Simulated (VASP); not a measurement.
# Al5C: single point with PBE

Al5C:

```xyz
6
Lattice="0.0000 3.6368 3.6368 3.6368 0.0000 3.6368 3.6368 3.6368 0.0000" Properties=species:S:1:pos:R:3 pbc="T T T"
Al    1.8184    1.8184    1.8184
Al    4.5434    2.7303    2.7303
Al    4.5434    4.5434    4.5434
Al    2.7303    4.5434    2.7303
Al    2.7303    2.7303    4.5434
C     0.0000    0.0000    0.0000
```

The cell was built by a generator and needn't be a form met in nature.

The cell isn't the ideal one: species swapped into the HoCu5 type (F-43m, No. 216).

```json
{
  "Program": "VASP 6.6.1",
  "Task": "single point",
  "Functional": "PBE",
  "Potentials or basis": "VASP PAW PBE potentials, release 64 (Al, C)",
  "Cutoff": "520 eV",
  "k mesh": "4 × 4 × 4",
  "Occupations": "gaussian, width 0.1 eV",
  "Spin": "no spin polarisation",
  "Dipole correction": "no",
  "Further INCAR settings": "ALGO = Normal; EDIFF = 1e-07; NBANDS = 18"
}
```

```yaml
Pressure: 0.3 GPa
Band_gap_on_the_k_mesh: none (metal or under the smearing width)
```

Forces on the atoms (eV/Å):
```
Al   0.000  0.000  0.000
Al  -0.002  0.002  0.002
Al  -0.002 -0.002 -0.002
Al   0.002 -0.002  0.002
Al   0.002  0.002 -0.002
C    0.000  0.000  0.000
```

Levels at points of the mesh, in eV from the Fermi level:
```tsv
k point	band 5	band 6	band 7	band 8	band 9	band 10	band 11	band 12	band 13	band 14
(0.00, 0.00, 0.00)	-3.35	-3.35	-2.48	-2.48	-2.48	-2.01	-0.85	-0.85	-0.85	0.01
(0.50, 0.00, 0.00)	-3.66	-3.66	-3.52	-3.52	-0.65	0.39	0.74	0.74	1.94	1.94
(0.50, 0.50, 0.00)	-5.52	-5.52	-1.09	0.17	0.29	0.29	2.13	2.22	2.34	2.34
```

Run time: 45 s on 1 thread of AMD EPYC 7571 (shared host), peak memory 0.19 GiB.

Caveat: the k mesh is coarse (spacing up to 0.37 Å⁻¹), so the values aren't converged.
